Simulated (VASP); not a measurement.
# Cu6Ru (Im-3m) in VASP: a series of runs

The runs below take Cu6Ru through relaxation of cell and atoms, single point, with PBE.

Program: VASP 6.6.1. These are calculated values, not measurements. Logs are shortened: lines on timing, memory, paths and dates and some standing lists are left out, and cuts for length are marked.

### Step 1. The cell of the first run

The structure is cubic, space group Im-3m (No. 229). Conventional cell: a = 6.215 Å, b = 6.215 Å, c = 6.215 Å, α = 90.00°, β = 90.00°, γ = 90.00°. Cu (site symmetry 4mm) is surrounded by 1 Ru at 1.81 Å. Ru (site symmetry m-3m) is surrounded by 6 Cu at 1.81 Å.

The cell was built by a generator and needn't be a form met in nature.

### Step 2. Relaxation of cell and atoms, PBE (species swapped into the RhF6 type (Im-3m, No. 229))

The input, INCAR:

```
PREC = Accurate ; ENCUT = 600
EDIFF = 1E-6 ; ISMEAR = 0
SIGMA = 0.1 ; LREAL = F
LASPH = T ; NELM = 80
ALGO = Normal ; ISIF = 3
LWAVE = F ; LCHARG = F
GGA = PE ; IBRION = 2
NSW = 90 ; EDIFFG = -0.04
```

The input, KPOINTS:

```
Automatic mesh
0
Gamma
  4 4 4
```

The input, POSCAR:

```
Cu6Ru
1.0
   -3.1075272600      3.1075272600      3.1075272600
    3.1075272600     -3.1075272600      3.1075272600
    3.1075272600      3.1075272600     -3.1075272600
Cu Ru
6 1
Direct
    0.0000000000      0.2913928600      0.2913928600
    0.0000000000      0.7086071400      0.7086071400
    0.2913928600      0.0000000000      0.2913928600
    0.7086071400      0.0000000000      0.7086071400
    0.2913928600      0.2913928600      0.0000000000
    0.7086071400      0.7086071400      0.0000000000
    0.0000000000      0.0000000000      0.0000000000
```

Potentials or basis: VASP PAW PBE potentials, release 64 (Cu, Ru_pv).

Command:

```console
$ cat potpaw_PBE.64/Cu/POTCAR potpaw_PBE.64/Ru_pv/POTCAR > POTCAR
$ mpirun -np 1 vasp_std > vasp.out
```

OUTCAR:

```text
PREC = Accurate
   ENCUT = 600
   EDIFF = 1E-6
   ISMEAR = 0
   LREAL = F
   LASPH = T
   NELM = 80
   ISIF = 3
   GGA = PE
   IBRION = 2
   NSW = 90
   EDIFFG = -0.04

 ion  position               nearest neighbor table
   1  0.000  0.291  0.291-   7 1.81   6 2.56   3 2.56   4 2.56   5 2.56   2 2.59
   2  0.000  0.709  0.709-   7 1.81   5 2.56   4 2.56   6 2.56   3 2.56   1 2.59
   3  0.291  0.000  0.291-   7 1.81   6 2.56   1 2.56   2 2.56   5 2.56   4 2.59
   4  0.709  0.000  0.709-   7 1.81   5 2.56   2 2.56   6 2.56   1 2.56   3 2.59
   5  0.291  0.291  0.000-   7 1.81   2 2.56   4 2.56   3 2.56   1 2.56   6 2.59
   6  0.709  0.709  0.000-   7 1.81   1 2.56   3 2.56   4 2.56   2 2.56   5 2.59
   7  0.000  0.000  0.000-   1 1.81   2 1.81   3 1.81   4 1.81   5 1.81   6 1.81

  LATTYP: Found a body centered cubic cell.
 ALAT       =     6.2150545200

  Lattice vectors:

 A1 = (  -3.1075272600,   3.1075272600,   3.1075272600)
 A2 = (   3.1075272600,  -3.1075272600,   3.1075272600)
 A3 = (   3.1075272600,   3.1075272600,  -3.1075272600)

Analysis of symmetry for initial positions (statically):
=====================================================================
 Subroutine PRICEL returns:
 Original cell was already a primitive cell.

 Routine SETGRP: Setting up the symmetry group for a
 body centered cubic supercell.

 Subroutine GETGRP returns: Found 48 space group operations
 (whereof 48 operations were pure point group operations)
 out of a pool of 48 trial point group operations.

The static configuration has the point symmetry O_h .

Analysis of symmetry for dynamics (positions and initial velocities):
=====================================================================
 Subroutine PRICEL returns:
 Original cell was already a primitive cell.

 Routine SETGRP: Setting up the symmetry group for a
 body centered cubic supercell.

 Subroutine GETGRP returns: Found 48 space group operations
 (whereof 48 operations were pure point group operations)
 out of a pool of 48 trial point group operations.

The dynamic configuration has the point symmetry O_h .

 Subroutine INISYM returns: Found 48 space group operations
 (whereof 48 operations are pure point group operations),
 and found     1 'primitive' translations

----------------------------------------------------------------------------------------

                                     Primitive cell

  volume of cell :     120.0342

  direct lattice vectors                    reciprocal lattice vectors
    -3.107527260  3.107527260  3.107527260     0.000000000  0.160899634  0.160899634
     3.107527260 -3.107527260  3.107527260     0.160899634  0.000000000  0.160899634
     3.107527260  3.107527260 -3.107527260     0.160899634  0.160899634  0.000000000

  length of vectors
     5.382395100  5.382395100  5.382395100     0.227546445  0.227546445  0.227546445

  position of ions in fractional coordinates (direct lattice)
     0.000000000  0.291392860  0.291392860
     0.000000000  0.708607140  0.708607140
     0.291392860  0.000000000  0.291392860
     0.708607140  0.000000000  0.708607140
     0.291392860  0.291392860  0.000000000
     0.708607140  0.708607140  0.000000000
     0.000000000  0.000000000  0.000000000

  ion indices of the primitive-cell ions
   primitive index   ion index
                 1           1
                 2           2
                 3           3
                 4           4
                 5           5
                 6           6
                 7           7

----------------------------------------------------------------------------------------

 KPOINTS: Automatic mesh

Automatic generation of k-mesh.
 Grid dimensions read from file:
 generate k-points for:    4    4    4

 Generating k-lattice:

  Cartesian coordinates                     Fractional coordinates (reciprocal lattice)
     0.000000000  0.040224909  0.040224909     0.250000000  0.000000000  0.000000000
     0.040224909  0.000000000  0.040224909     0.000000000  0.250000000  0.000000000
     0.040224909  0.040224909  0.000000000     0.000000000  0.000000000  0.250000000

  Length of vectors
     0.056886611  0.056886611  0.056886611

  Shift w.r.t. Gamma in fractional coordinates (k-lattice)
     0.000000000  0.000000000  0.000000000

 Subroutine IBZKPT returns following result:
 ===========================================

 Found      8 irreducible k-points:

 Following reciprocal coordinates:
            Coordinates               Weight
  0.000000  0.000000  0.000000      1.000000
  0.250000  0.000000  0.000000     12.000000
  0.500000  0.000000  0.000000      6.000000
  0.250000  0.250000  0.000000     24.000000
  0.250000  0.250000  0.250000      2.000000
 -0.250000  0.250000  0.250000      6.000000
  0.500000  0.500000  0.250000     12.000000
  0.500000  0.500000  0.500000      1.000000
   k-points           NKPTS =      8   k-points in BZ     NKDIM =      8   number of bands    NBANDS=     48
   number of dos      NEDOS =    301   number of ions     NIONS =      7
   total plane-waves  NPLWV = 110592
   dimension x,y,z NGX =    48 NGY =   48 NGZ =   48
   dimension x,y,z NGXF=    96 NGYF=   96 NGZF=   96
   ions per type =               6   1
   NGX,Y,Z   is equivalent  to a cutoff of  14.83, 14.83, 14.83 a.u.
   NGXF,Y,Z  is equivalent  to a cutoff of  29.65, 29.65, 29.65 a.u.
 SYSTEM =  unknown system
   PREC   = accura    normal or accurate (medium, high low for compatibility)
   ISTART =      0    job   : 0-new  1-cont  2-samecut
   ICHARG =      2    charge: 1-file 2-atom 10-const
   ISPIN  =      1    spin polarized calculation?
   LNONCOLLINEAR =      F non collinear calculations
   LSORBIT =      F    spin-orbit coupling
   LASPH  =      T    aspherical Exc in radial PAW
   ENCUT  =  600.0 eV  44.10 Ry    6.64 a.u.  10.75 10.75 10.75*2*pi/ulx,y,z
   NELM   =     80;   NELMIN=  2; NELMDL= -5     # of ELM steps
   EDIFF  = 0.1E-05   stopping-criterion for ELM
   LREAL  =      F    real-space projection
   EDIFFG = -.4E-01   stopping-criterion for IOM
   NSW    =     90    number of steps for IOM
   IBRION =      2    ionic relax: 0-MD 1-quasi-New 2-CG
   NFREE  =      1    steps in history (QN), initial steepest desc. (CG)
   ISIF   =      3    stress and relaxation
   ISYM   =      2    0-nonsym 1-usesym 2-fastsym
   POTIM  = 0.5000    time-step for ionic-motion
   TEBEG  =    0.0;   TEEND  =   0.0 temperature during run
   PSTRESS=    0.0 pullay stress
   NELECT =      80.0000    total number of electrons
   NUPDOWN=      -1.0000    fix difference up-down
   EMIN   =  10.00;   EMAX   =-10.00  energy-range for DOS
   EFERMI =   0.00;   METHOD = LEGACY
   ISMEAR =     0;   SIGMA  =   0.10  broadening in eV -4-tet -1-fermi 0-gaus
   EFERMI_NEDOS =   21; number of points for ismear=-14 and -15
   IALGO  =     38    algorithm
   IMIX   =      4    mixing-type and parameters
     AMIX     =   0.40;   BMIX     =  1.00
     AMIX_MAG =   1.60;   BMIX_MAG =  1.00
  volume/ion in A,a.u.               =      17.15       115.72
  Fermi-wavevector in a.u.,A,eV,Ry     =   1.430002  2.702311 27.822619  2.044905
  Thomas-Fermi vector in A             =   2.549894
   LORBIT       =      0    0 simple, 1 ext, 2 COOP (PROOUT), +10 PAW based schemes
   GGA     = PE    functional components
   LHFCALC =     F    Hartree Fock is set to
   AEXX    =    0.0000 exact exchange contribution
   IVDW    =     0    specifies the selected vdW correction
   LEPSILON=     F    determine dielectric tensor
   LRPA    =     F    only Hartree local field effects (RPA)
 conjugate gradient relaxation of ions
 non-spin polarized calculation
 Gauss-broadening in eV      SIGMA  =   0.10
  energy-cutoff  :      600.00
  volume of cell :      120.03
 maximum number of plane-waves:      4093
 NGX is ok and might be reduce to    48
   NGX = 21   NGY = 21   NGZ = 21

--------------------------------------- Ionic step        1  -------------------------------------------

 number of electron      79.9999972 magnetization

 Free energy of the ion-electron system (eV)
  ---------------------------------------------------
  ext. energy  EPLUGINS =         0.00000000
  ---------------------------------------------------
  free energy    TOTEN  =        -0.19291201 eV

  energy without entropy =       -0.08884464  energy(sigma->0) =       -0.14087832

 E-fermi :   4.9541     XC(G=0): -10.4962

 val. band max:        4.9498692461   @ k =   0.2500   0.2500   0.0000
 cond. band min:       4.9571144062   @ k =  -0.2500   0.2500   0.2500
 fundamental gap:      0.0072451601
 Fermi energy:         4.9540655080

 k-point     1 :       0.0000    0.0000    0.0000
  band No.  band energies     occupation
      1     -39.7206      2.00000
      2     -39.7206      2.00000
      3     -39.7206      2.00000
      4      -3.2924      2.00000
      5      -3.2924      2.00000
      6      -3.2924      2.00000
[... 435 lines left out ...]
  energy  without entropy=       -0.0888446402  energy(sigma->0) =       -0.14087832

--------------------------------------- Ionic step        2  -------------------------------------------

 number of electron      79.9999931 magnetization

 E-fermi :  -1.0870     XC(G=0):  -5.6295

 val. band max:       -1.1030153970   @ k =   0.2500   0.0000   0.0000
 cond. band min:      -1.0297312409   @ k =   0.5000   0.5000   0.5000
 fundamental gap:      0.0732841561
 Fermi energy:        -1.0870297644

 k-point     1 :       0.0000    0.0000    0.0000
  band No.  band energies     occupation
      1     -42.1450      2.00000
      2     -42.1450      2.00000
      3     -42.1450      2.00000
      4     -11.5083      2.00000
      5     -11.5083      2.00000
      6     -11.5083      2.00000
[... 472 lines left out ...]
  FREE ENERGIE OF THE ION-ELECTRON SYSTEM (eV)
  ---------------------------------------------------
  free  energy   TOTEN  =        -9.6359188043 eV

  energy  without entropy=       -9.5060976676  energy(sigma->0) =       -9.57100824

[... ionic steps 4 to 8 ...]

--------------------------------------- Ionic step        9  -------------------------------------------

 number of electron      79.9999961 magnetization

------------------------ aborting loop because EDIFF is reached ----------------------------------------

  FORCE on cell =-STRESS in cart. coord.  units (eV):
  Direction    XX          YY          ZZ          XY          YZ          ZX
  --------------------------------------------------------------------------------------
  -------------------------------------------------------------------------------------
  Total        0.4624035      0.4624035      0.4624035      0.0000000      0.0000000      0.0000000
  in kB        4.6021153      4.6021153      4.6021153      0.0000000      0.0000000      0.0000000
  external PRESSURE =       4.6021153 kB  Pullay stress =       0.0000000 kB
[... 67 lines left out ...]
  energy  without entropy=      -19.7673327561  energy(sigma->0) =      -19.80305243

--------------------------------------- Ionic step       11  -------------------------------------------

 number of electron      79.9999982 magnetization

 Free energy of the ion-electron system (eV)
  ---------------------------------------------------
  ext. energy  EPLUGINS =         0.00000000
  ---------------------------------------------------
  free energy    TOTEN  =       -19.84260075 eV

  energy without entropy =      -19.77026950  energy(sigma->0) =      -19.80643512

 E-fermi :   1.8895     XC(G=0):  -9.1691

 val. band max:        1.8685509615   @ k =   0.2500   0.2500   0.0000
 cond. band min:       1.8955550569   @ k =   0.5000   0.0000   0.0000
 fundamental gap:      0.0270040954
 Fermi energy:         1.8894642562

 k-point     1 :       0.0000    0.0000    0.0000
  band No.  band energies     occupation
      1     -40.0356      2.00000
      2     -40.0356      2.00000
      3     -40.0356      2.00000
      4      -3.4897      2.00000
      5      -2.2873      2.00000
      6      -2.2873      2.00000
[... 431 lines left out ...]
  FREE ENERGIE OF THE ION-ELECTRON SYSTEM (eV)
  ---------------------------------------------------
  free  energy   TOTEN  =       -19.8426007502 eV

  energy  without entropy=      -19.7702694956  energy(sigma->0) =      -19.80643512

 reached required accuracy - stopping structural energy minimisation
```

Wall time 7 min (1 thread of Intel Xeon 6975P-C (Granite Rapids), shared host); peak memory 0.36 GiB.

What came out:

- Free energy: -19.8426 eV
- Relaxed volume: 23.26 Å³/atom
- Relaxed cell: a = 5.958 Å, b = 5.958 Å, c = 5.958 Å, α = 109.47°, β = 109.47°, γ = 109.47°
- Space group after relaxing (to 0.05 Å): Im-3m (No. 229)
- Energy gained by relaxing: 2807.1 meV/atom
- Ionic steps: 11
- Pressure after relaxing: -0.1 GPa
- Largest force after relaxing: 0.022 eV/Å
- Band gap on the k mesh: none (metal or under the smearing width)

Forces in eV/Å, atoms in the order of the input:
```
Cu   0.022  0.000  0.000
Cu  -0.022  0.000  0.000
Cu   0.000  0.022  0.000
Cu   0.000 -0.022  0.000
Cu   0.000  0.000  0.022
Cu   0.000  0.000 -0.022
Ru   0.000  0.000  0.000
```

The path:
```tsv
step	energy change (eV)	largest force (eV/Å)	pressure (GPa)	volume (Å³)
1	0.0000	19.4017	85.61	120.03
2	55.5768	81.3627	29.42	359.92
3	-9.4430	14.3718	11.27	201.87
4	-14.8101	8.7043	5.08	179.45
5	-18.9796	2.3334	6.37	146.04
6	-19.0340	1.4652	8.28	142.09
7	-19.0348	1.6607	7.81	142.95
8	-19.6439	0.2200	0.09	162.32
9	-19.6460	0.1528	0.46	160.98
10	-19.6459	0.1724	0.32	161.36
11	-19.6497	0.0215	-0.14	162.79
```

Final structure:
```
Cu Ru
1.0
    -3.43971    3.43971    3.43971
     3.43971   -3.43971    3.43971
     3.43971    3.43971   -3.43971
Cu Ru
6 1
Direct
  0.00000 0.33639 0.33639
  0.00000 0.66361 0.66361
  0.33639 0.00000 0.33639
  0.66361 0.00000 0.66361
  0.33639 0.33639 0.00000
  0.66361 0.66361 0.00000
  0.00000 0.00000 0.00000
```

Caveat: the volume moved by over 15 % at a fixed basis, so the end points are rough.

### Step 3. Single point, PBE (species swapped into the RhF6 type (Im-3m, No. 229))

The input, INCAR:

```
PREC     = Accurate       # precision mode
ENCUT    = 520            # plane-wave cutoff, eV
EDIFF    = 1E-6           # SCF threshold, eV
ISMEAR   = 0              # smearing method
SIGMA    = 0.1            # smearing width, eV
LREAL    = F              # projectors in reciprocal space
LASPH    = T              # aspherical terms in the spheres
NELM     = 100            # most SCF steps
ALGO     = Fast           # electronic algorithm
ISIF     = 2              # what is computed and relaxed
LWAVE    = F              # write WAVECAR
LCHARG   = F              # write CHGCAR
GGA      = PE             # functional
NBANDS   = 49             # bands
```

KPOINTS is that of step 2.

POSCAR is that of step 2.

Potentials or basis: VASP PAW PBE potentials, release 64 (Cu, Ru_pv).

Command:

```console
$ cat potpaw_PBE.64/Cu/POTCAR potpaw_PBE.64/Ru_pv/POTCAR > POTCAR
$ mpirun -np 1 vasp_std > vasp.out
```

Wall time 34 s (1 thread of Intel Xeon 6975P-C (Granite Rapids), shared host); peak memory 0.25 GiB.

It converged, with:

```
Free energy            : -0.1911 eV
Pressure               : 85.6 GPa
Largest force          : 19.402 eV/Å
Band gap on the k mesh : none (metal or under the smearing width)
```

Forces on the atoms (eV/Å):
```
Cu   19.402   0.000   0.000
Cu  -19.402   0.000   0.000
Cu    0.000  19.402   0.000
Cu    0.000 -19.402   0.000
Cu    0.000   0.000  19.402
Cu    0.000   0.000 -19.402
Ru    0.000   0.000   0.000
```

Levels at points of the mesh, in eV from the Fermi level:
```csv
k point,band 37,band 38,band 39,band 40,band 41,band 42,band 43,band 44
"(0.00, 0.00, 0.00)",-0.03,-0.03,-0.03,0.62,1.32,1.32,1.32,1.33
"(0.50, 0.00, 0.00)",-0.96,-0.20,-0.14,-0.13,0.04,0.21,0.70,2.69
"(0.50, 0.50, 0.50)",-1.72,-1.38,-1.38,-0.07,-0.07,0.06,0.06,0.06
```

Caveat: the pressure on the cell as given is tens of GPa; forces of over 1 eV/Å show positions far from the minimum, so gaps and moduli don't describe the material at rest.
